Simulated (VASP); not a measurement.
Level of theory: PBEsol GGA, VASP's PBE PAW potentials (set 64) (plane waves; VASP).

VASP ran on this input.

### POSCAR
```
TiPbO3
1.0
  3.8811669972   0.0000000000   0.0000000000
  0.0000000000   3.8811669972   0.0000000000
  0.0000000000   0.0000000000   4.1598469450
Pb Ti O
1 1 3
Cartesian
  0.0000000000   0.0000000000   0.0015986724
  1.9405834986   1.9405834986   2.2364698391
  1.9405834986   1.9405834986   0.4579850942
  1.9405834986   0.0000000000   2.5647252338
  0.0000000000   1.9405834986   2.5647252338
```

**KPOINTS**
```
kpoints
0
Gamma
  7 7 6
0 0 0
```

**INCAR**
```
SYSTEM = TiPbO3
PREC = Accurate
ENCUT = 520
EDIFF = 1E-7
NELM = 100
ALGO = Normal
LREAL = .FALSE.
LASPH = .TRUE.
ISMEAR = -5
GGA = PS
LMAXMIX = 4
LWAVE = .FALSE.
LCHARG = .TRUE.
LORBIT = 11
NEDOS = 601
ISIF = 2
```

POTCAR, in this order: Pb_d Ti_sv O (PBE.64 set). Program: vasp_std.

### Question
What does the run give for the energy per atom (σ→0)?

### Answer

```json
{
 "energy per atom (σ→0)": "-7.965 eV/atom"
}
```

File OSZICAR:
```
...
DAV:  12    -0.398227338819E+02    0.11119E-02   -0.94819E-03  2776   0.633E-01    0.522E-02
DAV:  13    -0.398227479967E+02   -0.14115E-04   -0.72405E-04  2804   0.224E-01    0.332E-02
DAV:  14    -0.398227325707E+02    0.15426E-04   -0.17552E-04  3282   0.141E-01    0.120E-02
DAV:  15    -0.398227326715E+02   -0.10084E-06   -0.26051E-05  2718   0.382E-02    0.468E-03
DAV:  16    -0.398227329639E+02   -0.29235E-06   -0.97043E-06  3188   0.309E-02    0.658E-03
DAV:  17    -0.398227324234E+02    0.54048E-06   -0.52039E-06  3094   0.182E-02    0.165E-03
DAV:  18    -0.398227323926E+02    0.30753E-07   -0.30363E-07  1926   0.520E-03
   1 F= -.39822732E+02 E0= -.39822732E+02  d E =0.000000E+00
```

The structure comes from a measured TiPbO3 entry (P4mm) of the Crystallography Open Database, whose conditions weren't checked. It was relaxed first.
